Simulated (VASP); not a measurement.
A convergence study with VASP on GaN (zinc blende): a few settings are varied, all else stays as given below, so the limit is that of these other settings.

```
CELL_PARAMETERS angstrom
      0.00000     2.26000     2.26000
      2.26000     0.00000     2.26000
      2.26000     2.26000     0.00000
ATOMIC_POSITIONS crystal
  Ga 0.00000 0.00000 0.00000
  N  0.25000 0.25000 0.25000
```

Level of theory: PBE GGA, VASP's PBE PAW potentials (set 64) (plane waves; VASP 6.6.1). The last row used: 700 eV cut-off, 17×17×17 Γ-centred mesh, second-order Methfessel-Paxton smearing of 0.40 eV, potentials Ga_d N.

Gaps are read on the run's mesh, which can miss a band edge.

| setting | E (eV/atom) | pressure (GPa) | gap on the mesh (eV) | irreducible k-points |
|---|---|---|---|---|
| ISMEAR = -1, SIGMA = 0.01, 5×5×5 mesh | -6.0687 | 3.24 | 1.664 | 10 |
| ISMEAR = -1, SIGMA = 0.2, 5×5×5 mesh | ___ | ___ | 1.664 | 10 |
| ISMEAR = 0, SIGMA = 0.01, 5×5×5 mesh | -6.0687 | 3.24 | 1.664 | 10 |
| ISMEAR = 0, SIGMA = 0.2, 5×5×5 mesh | -6.0687 | 3.24 | 1.664 | 10 |
| ISMEAR = 1, SIGMA = 0.01, 5×5×5 mesh | -6.0687 | 3.24 | 1.664 | 10 |
| ISMEAR = 1, SIGMA = 0.2, 5×5×5 mesh | -6.0687 | 3.24 | 1.664 | 10 |
| ISMEAR = 2, SIGMA = 0.01, 5×5×5 mesh | -6.0687 | 3.24 | 1.664 | 10 |
| ISMEAR = 2, SIGMA = 0.2, 5×5×5 mesh | -6.0686 | 3.24 | 1.664 | 10 |
| ISMEAR = -1, SIGMA = 0.05, 11×11×11 mesh | -6.0768 | 3.32 | 1.670 | 56 |
| ISMEAR = -1, SIGMA = 0.2, 11×11×11 mesh | -6.0767 | ___ | 1.670 | 56 |
| ISMEAR = 0, SIGMA = 0.05, 11×11×11 mesh | -6.0768 | 3.32 | 1.670 | 56 |
| ISMEAR = 0, SIGMA = 0.2, 11×11×11 mesh | -6.0768 | 3.32 | 1.670 | 56 |
| ISMEAR = 1, SIGMA = 0.05, 11×11×11 mesh | -6.0768 | 3.32 | 1.670 | 56 |
| ISMEAR = 1, SIGMA = 0.2, 11×11×11 mesh | -6.0767 | 3.32 | 1.670 | 56 |
| ISMEAR = 2, SIGMA = 0.05, 11×11×11 mesh | -6.0768 | 3.32 | 1.670 | 56 |
| ISMEAR = 2, SIGMA = 0.2, 11×11×11 mesh | -6.0767 | 3.32 | 1.670 | 56 |
| ISMEAR = -1, SIGMA = 0.05, 17×17×17 mesh | -6.0768 | 3.32 | 1.670 | 165 |
| ISMEAR = -1, SIGMA = 0.4, 17×17×17 mesh | -6.0741 | 3.49 | 1.671 | 165 |
| ISMEAR = 0, SIGMA = 0.05, 17×17×17 mesh | -6.0768 | 3.32 | 1.670 | 165 |
| ISMEAR = 0, SIGMA = 0.4, 17×17×17 mesh | -6.0768 | 3.32 | 1.670 | 165 |
| ISMEAR = 1, SIGMA = 0.05, 17×17×17 mesh | -6.0768 | 3.32 | 1.670 | 165 |
| ISMEAR = 1, SIGMA = 0.4, 17×17×17 mesh | -6.0767 | 3.30 | 1.670 | 165 |
| ISMEAR = 2, SIGMA = 0.05, 17×17×17 mesh | -6.0768 | 3.32 | 1.670 | 165 |
| ISMEAR = 2, SIGMA = 0.4, 17×17×17 mesh | -6.0767 | 3.32 | 1.670 | 165 |

### Question
What belongs in the gaps?

### Answer

- ISMEAR = -1, SIGMA = 0.2, 11×11×11 mesh, pressure (GPa): 3.33
- ISMEAR = -1, SIGMA = 0.2, 5×5×5 mesh, E (eV/atom): -6.0685
- ISMEAR = -1, SIGMA = 0.2, 5×5×5 mesh, pressure (GPa): 3.26

Left out are rungs that failed or repeat a setting and relaxations that didn't move; long series are thinned to 24 rows.

The compound is GaN in the zinc blende structure, a metastable form; wurtzite is the usual one. The cell was not relaxed at this level.
